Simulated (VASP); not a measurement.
AlN (zinc blende): the LDA highest Γ mode (no LO-TO splitting) against the volume, with the cell scaled uniformly; LDA's own equilibrium is at 10.266 Å³/atom. VASP (PAW), 520 eV cut-off, 12×12×12 Γ-centred mesh, Gaussian smearing of 0.010 eV, potentials Al N.  Fit ln ω as a straight line in ln V.

```csv
V (Å³/atom),ln(ω/cm⁻¹)
9.034,6.6821
9.342,6.6365
9.65,6.5914
9.958,6.5470
10.266,6.5036
10.574,6.4605
```

Q: Fit the rows as the text says and predict the value at 10.882.

A: The slope is -1.41, a mode Grüneisen parameter of 1.41. The line misses the rows by up to 0.0012 and gives 6.4213 at 10.882. The run gave 6.4181, -0.0032 from the line.

Left out are failed runs and those whose mesh is unfit for this quantity.

The compound is AlN in the zinc blende structure, a metastable form; wurtzite is the usual one.
